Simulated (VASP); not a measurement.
VASP runs on Cu2LiP2 (space group I4/mmm) share one base input (PBE GGA, plane waves, VASP's PBE PAW potentials (set 64)) and change the settings named in each case.

File POSCAR:
```
Li(CuP)2
1.0
 -1.9254100000   1.9254100000   4.7325900000
  1.9254100000  -1.9254100000   4.7325900000
  1.9254100000   1.9254100000  -4.7325900000
Li Cu P
1 2 2
Direct
  0.0000000000   0.0000000000   0.0000000000
  0.7500000000   0.2500000000   0.5000000000
  0.2500000000   0.7500000000   0.5000000000
  0.6126600000   0.6126600000   0.0000000000
  0.3873400000   0.3873400000   0.0000000000
```

**INCAR**
```
ALGO  =  Normal
EDIFF  =  1E-6
ENCUT  =  520
GGA  =  PE
ISIF  =  2
ISMEAR  =  1
LASPH  =  T
LCHARG  =  F
LMAXMIX  =  4
LREAL  =  F
LWAVE  =  F
NELM  =  100
PREC  =  Accurate
SIGMA  =  0.1
SYSTEM  =  Li(CuP)2
```

File KPOINTS:
```
Automatic
0
gamma
  10 10 10
```

POTCAR, in this order: Li_sv Cu P (PBE.64 set). Program: vasp_std.

| change | E(σ→0) (eV/atom) | pressure (GPa) | largest force (eV/Å) |
|---|---|---|---|
| base run | -4.3554 | 3.11 | 0.045 |
| IVDW = 11 | -4.6926 | -0.57 | 0.128 |
| GGA = AM | -4.5700 | -1.05 | 0.203 |
| GGA = RE | -4.0533 | 5.13 | 0.141 |
| IVDW = 12 | -4.7849 | -2.00 | 0.049 |
 Energies of different potentials or functionals have different zeros.

Left out are runs that ran out of time, are held back, or changed the cell or the kind of run, fixed moments of cells without a moment, rows past the twelfth, gaps on odd meshes, pressures of charged cells and columns that move by less than the noise.

The structure comes from a computed database's Cu2LiP2 entry (I4/mmm); how it stands against other phases isn't given here. The cell was not relaxed at this level. The electron count is odd and the run is not spin-polarised, which forces a metal.
